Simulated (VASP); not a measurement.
Data:

```
CELL_PARAMETERS angstrom
      1.63918    -2.83914     0.00000
      1.63918     2.83914     0.00000
      0.00000     0.00000     5.35034
ATOMIC_POSITIONS crystal
  Se 0.00000 0.33665 0.66667
  Se 0.66335 0.66335 0.00000
  Se 0.33665 0.00000 0.33333
```

Computed with PBEsol GGA, VASP's PBE PAW potentials (set 64) (plane waves; VASP). Numerical set-up: 500 eV cut-off, 11×11×6 Γ-centred mesh, first-order Methfessel-Paxton smearing of 0.10 eV, potentials Se.

Energy and stress use the plane-wave basis of the starting cell.

Task: The ions, cell shape and volume at an external pressure of 45.0 GPa are relaxed. What does this cell relax into?

Result: 
```
CELL_PARAMETERS angstrom
      1.54542    -2.67672     0.00000
      1.54542     2.67672     0.00000
      0.00000     0.00000     5.51344
ATOMIC_POSITIONS crystal
  Se 0.00000 0.33445 0.66667
  Se 0.66555 0.66555 0.00000
  Se 0.33445 0.00000 0.33333
```
Space group R-3m (166), at a tolerance of 0.03 Å.

Task: How do energy and volume change from the first to the last step?

Result: The energy (σ→0) changes by +319.6 meV/atom and the volume by -8.4 %, in 12 ionic steps.

```tsv
step	E(σ→0) (eV)	max force (eV/Å)	pressure (GPa)	volume (Å³)
1	-10.0711	0.019	29.99	49.80
2	-6.1998	0.067	101.46	39.41
3	-9.3768	0.038	44.04	46.77
4	-9.3346	0.039	44.85	46.62
5	-9.3171	0.039	45.18	46.55
6	-9.2660	0.037	45.07	46.31
7	-9.1592	0.020	45.34	45.80
8	-8.7846	0.002	47.62	44.65
9	-9.0926	0.015	45.78	45.55
10	-9.0702	0.013	45.87	45.47
11	-9.2741	0.009	41.64	46.21
12	-9.1124	0.013	45.00	45.61
```

The compound is Se, derived from the trigonal chain structure (P3_121). Under pressure the separate chains are lost, in the starting cell already: each atom has six nearly equidistant neighbours, and the result is a metal. This run relaxes it under an external pressure of 45 GPa. Symmetry was kept, so distortions that lower it aren't found.
